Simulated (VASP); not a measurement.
Energy against volume of TaC (rock salt). These are vdW-DF-cx, VASP's PBE PAW potentials (set 64) (plane waves; VASP) values and carry that method's errors. Settings: 520 eV cut-off, 14×14×14 Γ-centred mesh, first-order Methfessel-Paxton smearing of 0.10 eV, potentials Ta_pv C.

```csv
V (Å³/atom),E (eV/atom)
10.722,-9.56550
11.053,-9.57682
11.385,-9.56703
11.716,-9.53919
```

Q: Fit these four points and predict the energy of the run at 10.390 Å³/atom.

A: A cubic in V^(−2/3), the third-order Birch-Murnaghan form, passes through the four points with V0 = 11.06 Å³/atom and B0 = 339 GPa, and gives -9.5295 eV/atom there. The run gave -9.5295 eV/atom, -0.0 meV/atom from the fit; all five points give B0 = 339 GPa.

The compound is TaC in the rock salt structure. It was relaxed first.
